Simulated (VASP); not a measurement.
Calculation: LDA (Ceperley-Alder, Perdew-Zunger), VASP's LDA PAW potentials (set 64) (plane waves; VASP).

Input for VASP

### KPOINTS
```
k-points along high-symmetry lines
10
Line-mode
Reciprocal
  0.000000   0.000000   0.000000 ! GAMMA
  0.500000   0.000000   0.000000 ! M

  0.500000   0.000000   0.000000 ! M
  0.333333   0.333333   0.000000 ! K

  0.333333   0.333333   0.000000 ! K
  0.000000   0.000000   0.000000 ! GAMMA

  0.000000   0.000000   0.000000 ! GAMMA
  0.000000   0.000000   0.500000 ! A

  0.000000   0.000000   0.500000 ! A
  0.500000   0.000000   0.500000 ! L

  0.500000   0.000000   0.500000 ! L
  0.333333   0.333333   0.500000 ! H

  0.333333   0.333333   0.500000 ! H
  0.000000   0.000000   0.500000 ! A

  0.500000   0.000000   0.500000 ! L
  0.500000   0.000000   0.000000 ! M

  0.333333   0.333333   0.500000 ! H
  0.333333   0.333333   0.000000 ! K
```

INCAR:
```
SYSTEM = PtSe2
PREC = Accurate
ENCUT = 400
EDIFF = 1E-7
NELM = 100
ALGO = Normal
LREAL = .FALSE.
LASPH = .TRUE.
ISMEAR = 0
SIGMA = 0.05
LMAXMIX = 6
LWAVE = .FALSE.
LCHARG = .FALSE.
LORBIT = 11
ICHARG = 11
```

POSCAR:
```
PtSe2
1
    3.7449848361    -0.0000000000    -0.0000000000
   -1.8724924180     3.2432521128    -0.0000000000
    0.0000000000     0.0000000000     4.7526762549
Pt Se
1 2
Direct
  0.0000000000   1.0000000000   0.0000000000
  0.6666670000   0.3333330000   0.7343720266
  0.3333330000   0.6666670000   0.2656279734
```

POTCAR, in this order: Pt Se (LDA.64 set). Program: vasp_std. Read from the step before: CHGCAR.

Output

OSZICAR:
```
       N       E                     dE             d eps       ncg     rms          rms(c)
DAV:   1     0.932703300541E+02    0.93270E+02   -0.89368E+03  2836   0.104E+03
DAV:   2    -0.133223160634E+02   -0.10659E+03   -0.10402E+03  3512   0.216E+02
DAV:   3    -0.168025843085E+02   -0.34803E+01   -0.34593E+01  3197   0.413E+01
DAV:   4    -0.168288369493E+02   -0.26253E-01   -0.26226E-01  3421   0.383E+00
DAV:   5    -0.168291586337E+02   -0.32168E-03   -0.32168E-03  3246   0.405E-01
DAV:   6    -0.168291663336E+02   -0.76999E-05   -0.76997E-05  3533   0.617E-02
DAV:   7    -0.168291665503E+02   -0.21671E-06   -0.21697E-06  3379   0.990E-03
DAV:   8    -0.168291665561E+02   -0.57871E-08   -0.57979E-08  2775   0.169E-03
   1 F= -.16829167E+02 E0= -.16828048E+02  d E =-.223622E-02
```

OUTCAR:
```
 val. band max:        7.0553118460   @ k =   0.0741   0.0741   0.0000

 cond. band min:       7.0901253618   @ k =   0.3889   0.2222   0.0000



 k-point     1 :       0.0000    0.0000    0.0000
  band No.  band energies     occupation
      1      -8.8284      2.00000
      2      -5.5160      2.00000
      3      -0.2433      2.00000
      4       0.6191      2.00000
      5       0.6191      2.00000
      6       3.1642      2.00000
      7       3.1642      2.00000
      8       4.5907      2.00000
      9       6.0633      2.00000
     10       6.0633      2.00000
     11       7.9538      0.00000
     12       8.1673      0.00000
     13       8.1673      0.00000
     14      10.2386      0.00000
     15      11.2565      0.00000

 k-point     2 :       0.0556    0.0000    0.0000
  band No.  band energies     occupation
      1      -8.7936      2.00000
      2      -5.5391      2.00000
      3      -0.2002      2.00000
      4       0.6420      2.00000
      5       0.6561      2.00000
      6       3.1194      2.00000
      7       3.1387      2.00000
      8       4.5153      2.00000
      9       5.8937      2.00000
     10       6.0040      2.00000
     11       7.5342      0.00000
     12       8.2171      0.00000
     13       8.4654      0.00000
     14      10.4965      0.00000
     15      11.4706      0.00000

 k-point     3 :       0.1111    0.0000    0.0000
  band No.  band energies     occupation
      1      -8.6903      2.00000
      2      -5.6056      2.00000
      3      -0.0732      2.00000
      4       0.7089      2.00000
      5       0.7642      2.00000
      6       2.9668      2.00000
      7       3.0700      2.00000
      8       4.2786      2.00000
      9       5.5475      2.00000
     10       5.8343      2.00000
     11       7.0068      1.96151
     12       8.3597      0.00000
     13       8.6877      0.00000
     14      11.0877      0.00000
     15      12.0275      0.00000

...
```

The result is a metal: band 11 is empty at Γ but filled at M. The "val. band max" and "cond. band min" printed above are only the levels nearest the Fermi level on this path, not the edges of a gap.

The density is held fixed in this step, so its total energy and stress have no physical meaning. Unless said otherwise, spin-orbit coupling is left out, though it shifts the bands of the heavy elements here.

The structure comes from a computed database's PtSe2 entry (P-3m1); how it stands against other phases isn't given here. It was relaxed first, which changed the volume by -17 %.
